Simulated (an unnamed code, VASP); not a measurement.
**Cross-check of Ni (linear Ni chain) between VASP and the unnamed code**

One calculation is typed for both programs; each brings its own data sets. How far apart do they land? The structure shown is the end of the unnamed-code relaxation below.

Calculated with the unnamed code; plane waves, with VASP 6.6.1 beside it; PBE and RPBE.

**1. Starting point**

The cell holds 2 atoms: 2 Ni. Cell: a = 7.500 Å, b = 7.500 Å, c = 4.267 Å, α = 90.0°, β = 90.0°, γ = 90.0°. Vacuum lies along a and b. The structure's axis is c.

**2. The unnamed code: relaxation, PBE**

The unnamed code runs on its default PAW (the set named soft_2) files.

This run makes the geometry at which the two programs are then compared.

File input.yaml:

```yaml
crystal:
  lattice:
    - [7.5, 0.0, 0.0]
    - [0.0, 7.5, 0.0]
    - [0.0, 0.0, 4.712]
  atoms:
    - { symbol: Ni, position: [0.5, 0.5, 0.0] }
    - { symbol: Ni, position: [0.5, 0.5, 0.5] }
kpoints:
  mp_grid: { grid: [1, 1, 17] }
scf:
  occupations: { method: fermi_dirac, width: 0.05 }
hamiltonian:
  xc: pbe
relax:
  cell: { fix: [a, b, alpha, beta, gamma] }
  max_steps: 60
```

Command:

```sh
$ dft run input.yaml --threads 4 --pin off --max-ram 8192MiB --backend cpu --events-out ev --progress --plain --runs-dir out
```

Numbers of over 12 decimals in the logs are rounded to 6 here.

The program printed:

```text
Engine: dft, aarch64-unknown-linux-gnu
Pseudopotentials: kind: paw
Pseudopotential: Ni, paw, valence charge 18, recommended cutoff 420 eV (normal), Ni.paw
Functional definition: PBE
  parameter kappa = 0.804
  parameter beta = 0.066725
  exchange = pbe_x(kappa = kappa, mu = beta*pi^2/3)
  correlation = pbe_c(beta = beta)
Crystal: 2 atoms, lattice volume = 265.050 Å³
Basis set: ecut = 420 eV, 5191 PW (Γ), exchange–correlation on 108×108×64 points (8 copies of the dense FFT grid, shifted against one another)
Bands: 22, of which v1, the nominal top of the filled ones, is band 18 counted from 1 (17 counted from 0)
Symmetry: 32 space group operations
Space group: P4/mmm (ITA 123), of the structure as read, at distance tolerance 6.4e-5 Å
k-points: 9 of 17
Non-local potential: Ni, projectors of the file, l = 0: 3, l = 1: 2, l = 2: 3, l = 3: 1
PAW form: soft (Blöchl's): semilocal exchange-correlation on the pseudo side does not see the compensation charge
PAW one-centre angular grid: Ni, 590 points (default); XC on 64 Gauss nodes
Initial density: superposition of atomic densities (neutral atoms: chi_scale 0, normalization atom), corrected by the library's trained network
Initial wavefunctions: pseudopotential atomic-orbital guess
Functional: x = pbe(κ = 0.804, μ = 0.219515), c = pbe(β = 0.066725)
SCF iter   1: F=—  HF=-11673.293768 eV  |F-HF|=—  |Δ(HF+E_count)|=         —  Δρ=1.22e-2  dr2=6.56e-2  ethr=1.77e-3  ⟨swp⟩=6.1  Hψ=983  notcnv=0
preconditioner: auto → LDOS  [metal: Δε(μ)=0.024 eV  Ē_g=3.253 eV  σ=0.050 eV  W_gap=0.12  n_scr=38 (ndim 8)  ℏωp=10.2 eV  f_vac=0.733  D(μ)=12.25/eV (n_scr^D=104)  β→1.0]
SCF iter   2: F=—  HF=-11673.489483 eV  |F-HF|=—  |Δ(HF+E_count)|=   1.96e-1  Δρ=4.69e-2  dr2=1.06e0  ethr=1.82e-4  ⟨swp⟩=2.7  Hψ=476  notcnv=0  recentre
SCF iter   3: F=—  HF=-11673.285731 eV  |F-HF|=—  |Δ(HF+E_count)|=   2.04e-1  Δρ=4.69e-3  dr2=9.07e-3  ethr=1.82e-4  ⟨swp⟩=2.4  Hψ=400  notcnv=0
SCF iter   4: F=—  HF=-11673.285215 eV  |F-HF|=—  |Δ(HF+E_count)|=   5.16e-4  Δρ=2.07e-3  dr2=3.58e-3  ethr=2.52e-5  ⟨swp⟩=2.0  Hψ=357  notcnv=0
SCF iter   5: F=—  HF=-11673.284753 eV  |F-HF|=—  |Δ(HF+E_count)|=   4.62e-4  Δρ=8.04e-4  dr2=2.64e-4  ethr=9.94e-6  ⟨swp⟩=2.3  Hψ=296  notcnv=0
SCF iter   6: F=—  HF=-11673.284694 eV  |F-HF|=—  |Δ(HF+E_count)|=   5.94e-5  Δρ=8.03e-5  dr2=4.52e-6  ethr=7.33e-7  ⟨swp⟩=1.0  Hψ=198  notcnv=0
SCF iter   7: F=—  HF=-11673.284610 eV  |F-HF|=—  |Δ(HF+E_count)|=   8.38e-5  Δρ=3.43e-5  dr2=8.73e-7  ethr=1.25e-8  ⟨swp⟩=2.3  Hψ=337  notcnv=0
SCF iter   8: F=—  HF=-11673.284610 eV  |F-HF|=—  |Δ(HF+E_count)|=   4.58e-8  Δρ=1.42e-5  dr2=1.03e-7  ethr=2.43e-9  ⟨swp⟩=2.0  Hψ=309  notcnv=0
SCF iter   9: F=-11673.284610 eV  HF=-11673.284610 eV  |F-HF|=3.85e-8  |Δ(HF+E_count)|=   5.44e-9  Δρ=9.43e-6  dr2=3.77e-8  ethr=2.78e-10  ⟨swp⟩=3.3  Hψ=574  notcnv=0
SCF 1 converged in 9 iterations: F = -11673.284610 eV  dr2 = 3.77e-8
  greatest PAW one-centre occupation: 1.001 electrons in one spin orbital (limit 2), on the Ni atom at site 1 (counted from 0), in its partial waves of l = 1
relax step   1: F+E_penalty+E_count = -11673.28461026 eV  Δ(F+E_penalty+E_count) = +0.000e0 eV  max|allowed force component| = 3.787e-29 eV/Å  Δτ_max = 0.0000 Å  P = -1.152 GPa  Ω = 265.050 Å³  fix = [a, b, alpha, beta, gamma]  reactions: a -0.115, b -0.115 GPa  (9 SCF iters, dr2 threshold 1.00e-7 eV, accepted)
[...]
relax step   3: F+E_penalty+E_count = -11673.57821737 eV  Δ(F+E_penalty+E_count) = -1.352e-1 eV  max|allowed force component| = 3.155e-29 eV/Å  Δτ_max = 0.0000 Å  P = -0.296 GPa  Ω = 243.369 Å³  energy of the carried Pulay correction = +1.130e-3 eV  fix = [a, b, alpha, beta, gamma]  reactions: a -0.113, b -0.113 GPa  (8 SCF iters, dr2 threshold 2.00e-7 eV, accepted)
[...]
relax step   4: F+E_penalty+E_count = -11673.58413447 eV  Δ(F+E_penalty+E_count) = -5.917e-3 eV  max|allowed force component| = 8.204e-29 eV/Å  Δτ_max = 0.0000 Å  P = +0.026 GPa  Ω = 238.711 Å³  energy of the carried Pulay correction = +1.379e-3 eV  fix = [a, b, alpha, beta, gamma]  reactions: a -0.112, b -0.112 GPa  (8 SCF iters, dr2 threshold 2.00e-7 eV, accepted)
[...]
relax step   5: F+E_penalty+E_count = -11673.58534219 eV  Δ(F+E_penalty+E_count) = -1.208e-3 eV  max|allowed force component| = 4.418e-29 eV/Å  Δτ_max = 0.0000 Å  P = -0.072 GPa  Ω = 240.037 Å³  energy of the carried Pulay correction = +1.308e-3 eV  fix = [a, b, alpha, beta, gamma]  reactions: a -0.113, b -0.113 GPa  (7 SCF iters, dr2 threshold 2.00e-7 eV, accepted)
[...]
relax step   6: F+E_penalty+E_count = -11673.58337057 eV  Δ(F+E_penalty+E_count) = +1.972e-3 eV  max|allowed force component| = 3.787e-29 eV/Å  Δτ_max = 0.0000 Å  P = -0.070 GPa  Ω = 240.037 Å³  fix = [a, b, alpha, beta, gamma]  reactions: a -0.111, b -0.111 GPa  stress off target by 1.05e-2 GPa on what of the cell is left free  SCF on the basis re-selected at this cell (its energy is not comparable with the rows above)  (8 SCF iters)
basis re-selected at this cell: Δ(F+E_penalty+E_count) = +1.972e-3 eV, ΔP = +0.002 GPa vs the last step (what re-selecting the basis moved, of the pressure what is left beyond the Pulay correction that the steps carried, after the strain that the cell walked since its last selection, with what the two solves' SCF thresholds leave and, on support functions, any second-order correction that the steps lacked; it is no measure of the basis error at this ecutwfc). The dense FFT grid was sized anew with the basis: this SCF ran on 54×54×30 points, the steps before it on 54×54×32, so part of this shift can come from that change (see relax.cell in the input reference). [rest of the remark cut]
SCF converged after 8 iterations
Free energy (F): -11673.583371 eV
Harris-Foulkes:  -11673.583371 eV  (|F-HF|=6.55e-11)
Internal energy: -11673.489739 eV  (E = F + TS)
E sigma→0 (E₀):  -11673.536555 eV
Entropy (-TS):   -0.093632 eV (-46.816 meV/atom)
Fermi energy:    -3.023176 eV
--- Per-component energies (eV) ---
  E_band       = -1293.775863
  E_kinetic    = 563.299449
  E_local      = -16838.925303  (includes V_loc(G=0)·N_el)
  E_nonlocal   = 1290.557816
  E_hartree    = 7489.185000
  E_xc         = -161.675080
  E_vxc        = -207.631923  (∫ρ·V_xc dr)
  E_paw        = -3275.110230  (= ΣΔE_a)
  E_vpaw       = -1079.447236  (= ΣTr[D̂ρ^β])
  E_aug_tail   = 0.001107  (compensation charges beyond the density's cutoff)
  E_ewald      = -740.822497
  E_smearing   = -0.093632  (= −TS)
  E_closure    = -0.000000  (closes the sum)
  Σ components = -11673.583371   (vs F -11673.583371, Δ=0.00e0)
--- Forces (eV/Å), atoms counted from 1 ---
  atom   1  Ni    -0.00000000     0.00000000     0.00000000
  atom   2  Ni     0.00000000     0.00000000     0.00000000
  max |Σ_I F_I| component: 8.84e-29 eV/Å
--- Stress (GPa, compression-positive) ---
       -0.110570      -0.000000       0.000000
       -0.000000      -0.110570       0.000000
        0.000000       0.000000       0.010541
  P = ⅓ Tr σ = -0.0702 GPa (-0.702 kbar)
--- Relaxed structure (5 steps of the walk, 5 accepted, 1 SCFs on fresh bases) ---
  F+E_penalty+E_count = -11673.58337057 eV   max|allowed force component| = 3.787e-29 eV/Å   (the final SCF, on the basis selected at the relaxed cell)
  cell:  # Å, volume = 240.0366 Å³
    - [7.5, 0, 0.0]
    - [0, 7.5, 0.0]
    - [0.0, 0.0, 4.267317]
  atoms:
    - { symbol: Ni, position: [0.5, 0.5, 0.0] }
    - { symbol: Ni, position: [0.5, 0.5, 0.500000] }
```

Elapsed: 5.8 s, on 4 threads of Arm Neoverse V1, shared host.

The column dr2 measures how far the density is from self-consistency, as an energy; F and HF (Harris–Foulkes) agree once it is small.

**3. VASP: single point, PBE**

The same cell, functional, mesh and smearing now go to VASP, with its own data sets.

Lines of VASP's logs that name or quote its potential files are left out.

File INCAR:

```
SYSTEM = Ni
PREC = Accurate
ENCUT = 600
EDIFF = 1E-06
NELM = 120
ISMEAR = -1
SIGMA = 0.05
LREAL = .FALSE.
ALGO = Normal
GGA = PE
NBANDS = 16
LASPH = .TRUE.
LORBIT = 11
LWAVE = .FALSE.
LCHARG = .FALSE.
ISIF = 2
GGA_COMPAT = .FALSE.
KPAR = 2
```

File POSCAR:

```
Ni
1.0
    7.5000000000      0.0000000000      0.0000000000
    0.0000000000      7.5000000000      0.0000000000
    0.0000000000      0.0000000000      4.2673171192
Ni
2
Direct
    0.5000000000      0.5000000000      0.0000000000
    0.5000000000      0.5000000000      0.5000000000
```

File KPOINTS:

```
Automatic mesh
0
Gamma
1 1 17
0 0 0
```

Potentials, in the order of the species: Ni (PBE family, release 64).

Command:

```sh
$ mpirun -np 2 vasp_std
```

The program printed:

```text
[banner, memory and clock lines left out]
running    2 mpi-ranks, on    1 nodes
 distrk:  each k-point on    1 cores,    2 groups
 distr:  one band on    1 cores,    1 groups

 POSCAR found type information on POSCAR Ni
 POSCAR found :  1 types and       2 ions
 LDA part: xc-table for (Slater+PW92), standard interpolation
 POSCAR, INCAR and KPOINTS ok, starting setup
 FFT: planning ... GRIDC
 FFT: planning ... GRID_SOFT
 FFT: planning ... GRID
 WAVECAR not read
 entering main loop
       N       E                     dE             d eps       ncg     rms          rms(c)
DAV:   1     0.951562203112E+02    0.95156E+02   -0.71108E+03   288   0.104E+03
DAV:   2    -0.256384624742E+01   -0.97720E+02   -0.89730E+02   288   0.221E+02
DAV:   3    -0.587262372247E+01   -0.33088E+01   -0.32635E+01   360   0.472E+01
DAV:   4    -0.590472695253E+01   -0.32103E-01   -0.32098E-01   328   0.616E+00
DAV:   5    -0.590525081895E+01   -0.52387E-03   -0.52386E-03   344   0.542E-01    0.811E+00
DAV:   6    -0.600834247090E+01   -0.10309E+00   -0.10195E+01   304   0.489E+01    0.984E+00
DAV:   7    -0.514919871599E+01    0.85914E+00   -0.55125E+00   288   0.259E+01    0.197E+00
DAV:   8    -0.513643331636E+01    0.12765E-01   -0.22977E-02   336   0.159E+00    0.882E-01
DAV:   9    -0.513736417898E+01   -0.93086E-03   -0.21791E-02   288   0.130E+00    0.668E-01
DAV:  10    -0.513123620522E+01    0.61280E-02   -0.21866E-03   288   0.468E-01    0.123E-01
DAV:  11    -0.513103560340E+01    0.20060E-03   -0.83003E-05   288   0.761E-02    0.776E-02
DAV:  12    -0.513097583534E+01    0.59768E-04   -0.12274E-04   288   0.828E-02    0.675E-02
DAV:  13    -0.513099836854E+01   -0.22533E-04   -0.51010E-05   288   0.789E-02    0.406E-02
DAV:  14    -0.513100374549E+01   -0.53770E-05   -0.93613E-06   288   0.330E-02    0.396E-03
DAV:  15    -0.513102249997E+01   -0.18754E-04   -0.26029E-06   280   0.745E-03    0.638E-03
DAV:  16    -0.513102460617E+01   -0.21062E-05   -0.75348E-07   280   0.704E-03    0.852E-04
DAV:  17    -0.513102470293E+01   -0.96763E-07   -0.54001E-08   224   0.214E-03
   1 F= -.51310247E+01 E0= -.50838968E+01  d E =-.942558E-01
```

From OUTCAR (step 3):

```text
ion  position               nearest neighbor table
   1  0.500  0.500  0.000-   2 2.13   2 2.13
   2  0.500  0.500  0.500-   1 2.13   1 2.13

  LATTYP: Found a simple tetragonal cell.
 ALAT       =     7.5000000000
 C/A-ratio  =     0.5689756159

 Subroutine GETGRP returns: Found 16 space group operations
 (whereof 16 operations were pure point group operations)

The static configuration has the point symmetry D_4h.

 Found      9 irreducible k-points:

   k-points           NKPTS =      9   k-points in BZ     NKDIM =      9   number of bands    NBANDS=     16

   dimension x,y,z NGX =    60 NGY =   60 NGZ =   36
   dimension x,y,z NGXF=   120 NGYF=  120 NGZF=   72

   ENCUT  =  600.0 eV  44.10 Ry    6.64 a.u.  14.98 14.98  8.52*2*pi/ulx,y,z

   NELECT =      20.0000    total number of electrons

 k-points in reciprocal lattice and weights: Automatic mesh
   0.00000000  0.00000000  0.00000000       0.059
   0.00000000  0.00000000  0.05882353       0.118
   0.00000000  0.00000000  0.11764706       0.118
   0.00000000  0.00000000  0.17647059       0.118
   0.00000000  0.00000000  0.23529412       0.118
   0.00000000  0.00000000  0.29411765       0.118
   0.00000000  0.00000000  0.35294118       0.118
   0.00000000  0.00000000  0.41176471       0.118
   0.00000000  0.00000000  0.47058824       0.118

 average (electrostatic) potential at core
       1 -94.4361       2 -94.4361

 E-fermi :  -3.8123

 k-point     1 :       0.0000    0.0000    0.0000
  band No.  band energies     occupation
    ...
      4      -5.2124      2.00000
      5      -4.5298      2.00000
      6      -4.5261      2.00000
      7      -3.8713      1.52960
      8      -3.8710      1.52756
      9      -3.7093      0.22591
     10      -3.5346      0.00771
     11      -3.5346      0.00771
     12      -1.0019      0.00000
     13      -1.0019      0.00000
    ...

 k-point     2 :       0.0000    0.0000    0.0588
  band No.  band energies     occupation
    ...
      4      -5.1953      2.00000
      5      -4.5242      2.00000
      6      -4.5205      2.00000
      7      -3.8769      1.56879
      8      -3.8766      1.56675
      9      -3.7322      0.33546
     10      -3.5764      0.01771
     11      -3.5764      0.01771
     12      -0.9492      0.00000
     13      -0.9492      0.00000
    ...

 k-point     3 :       0.0000    0.0000    0.1176
  band No.  band energies     occupation
    ...
      5      -4.5076      2.00000
      6      -4.5041      2.00000
      7      -3.8935      1.67079
      8      -3.8932      1.66897
      9      -3.8010      0.88698
     10      -3.6932      0.16911
     11      -3.6932      0.16911
     12      -0.7989      0.00000
     13      -0.7989      0.00000
     14       0.0871      0.00000
    ...

  Total       -0.1777900     -0.1777900      0.1358654      0.0000000      0.0000000     -0.0000000
  in kB       -1.1866987     -1.1866987      0.9068639      0.0000000      0.0000000     -0.0000000
  external PRESSURE =      -0.4888445 kB  Pullay stress =       0.0000000 kB

  energy-cutoff  :      600.00
  volume of cell :      240.04
      direct lattice vectors                 reciprocal lattice vectors
     7.500000000  0.000000000  0.000000000     0.133333333  0.000000000  0.000000000
     0.000000000  7.500000000  0.000000000     0.000000000  0.133333333  0.000000000
     0.000000000  0.000000000  4.267317119     0.000000000  0.000000000  0.234339275

 POSITION                                       TOTAL-FORCE (eV/Angst)
 -----------------------------------------------------------------------------------
      3.75000      3.75000      0.00000         0.000000      0.000000      0.000000
      3.75000      3.75000      2.13366         0.000000      0.000000      0.000000
 -----------------------------------------------------------------------------------
    total drift:                                0.000000      0.000000     -0.000000

  FREE ENERGIE OF THE ION-ELECTRON SYSTEM (eV)
  ---------------------------------------------------
  free  energy   TOTEN  =        -5.1310247029 eV

  energy  without entropy=       -5.0367688681  energy(sigma->0) =       -5.08389679

 total charge
# of ion       s       p       d       tot
------------------------------------------
    1        0.527   0.156   8.382   9.064
    2        0.527   0.156   8.382   9.064
--------------------------------------------------
tot          1.054   0.312  16.763  18.129

[... 3 further parts left out ...]
```

**4. Side by side**

Known differences besides the potentials themselves: the data sets hold 36 valence electrons in the unnamed code (on its default PAW (the set named soft_2) files) and 20 in VASP; the cutoff is 420 eV in the unnamed code and 600 eV in VASP; the unnamed code's pressure holds a Pulay correction, VASP's none. Total energies have different zeros and are not compared.

Both answers:

```
      quantity  unnamed  VASP  difference
pressure (GPa)   -0.07  -0.05       -0.02
```

(Continued in part 2 of 2.)

[Lines on the potential files, build, host, timing and source positions are cut from VASP's logs without a mark.]

[Logs are printed without paths, hosts, clocks, repeated set-up lines and the standing remarks that a program may print on its own settings, such as how far it seeks lower states.]

[Hosts, paths, dates, database ids (printed as entryN), source tags and the programs' standing remarks are cut or masked in the printed files.]

[VASP runs that did not converge can be left out without a line of their own.]
